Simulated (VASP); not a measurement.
Input:

```
CELL_PARAMETERS angstrom
      0.00000     3.28799     3.28799
      3.28799     0.00000     3.28799
      3.28799     3.28799     0.00000
ATOMIC_POSITIONS crystal
  In 0.75000 0.75000 0.75000
  In 0.25000 0.25000 0.25000
  Au 0.00000 0.00000 0.00000
```

Calculation: PBE GGA, VASP's PBE PAW potentials (set 64) (plane waves; VASP). Run with 400 eV cut-off, 7×7×7 Γ-centred mesh, first-order Methfessel-Paxton smearing of 0.10 eV, potentials In_d Au.

Problem. Give the stress tensor in GPa (positive for a compressed cell).

Solution. 
```
3.71  0.00  0.00
0.00  3.71  0.00
0.00  0.00  3.71
```
The pressure is its mean diagonal, 3.71 GPa.

The structure comes from a computed database's In2Au entry (Fm-3m); how it stands against other phases isn't given here. The cell was not relaxed at this level. The electron count is odd and the run is not spin-polarised, which forces a metal.
